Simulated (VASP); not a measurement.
```
Tb
1.0
    1.78460    -3.12860     0.00000
    1.78460     3.12860     0.00000
    0.00000     0.00000     5.61843
Tb
2
Direct
  0.33333   0.66667   0.25000
  0.67425   0.34092   0.75000
```

The base run (VASP): PBE GGA, plane waves, VASP's PBE PAW potentials (set 64). Run with 400 eV cut-off, 11×11×6 Γ-centred mesh, first-order Methfessel-Paxton smearing of 0.10 eV, potentials Tb_3.

The 4f electrons are frozen in the core of the lanthanide potential, so the 4f levels and their magnetism are missing.

One setting is varied; ΔE counts from the most expensive setting. The base run took about 2 core-minutes. The timings are rough (shared machines, no repeats); factors under 2 mean little.

The pressure holds a Pulay error that falls with the cut-off, as the column shows.

| setting | cost over the base run | electronic steps | ΔE (meV/atom) | pressure (GPa) |
|---|---|---|---|---|
| ENCUT = 275 | about 1/2 | 12 | 1.5 | 1.34 |
| ENCUT = 250 | within a factor of 2 | 12 | 2.5 | 1.33 |
| base run | reference | 12 | 0.3 | 1.36 |
| ENCUT = 675 | within a factor of 2 | 12 | 0.0 | 1.37 |
| ENCUT = 500 | within a factor of 2 | 12 | 0.0 | 1.36 |
| ENCUT = 525 | within a factor of 2 | 12 | 0.0 | 1.37 |
| ENCUT = 625 | within a factor of 2 | 12 | 0.0 | 1.37 |
| ENCUT = 725 | within a factor of 2 | 12 | 0.0 | 1.37 |

Left out are runs that failed, have no time on record or changed the cell.

The compound is Tb in the hcp structure. The cell was not relaxed at this level, it is distorted from the ideal structure.
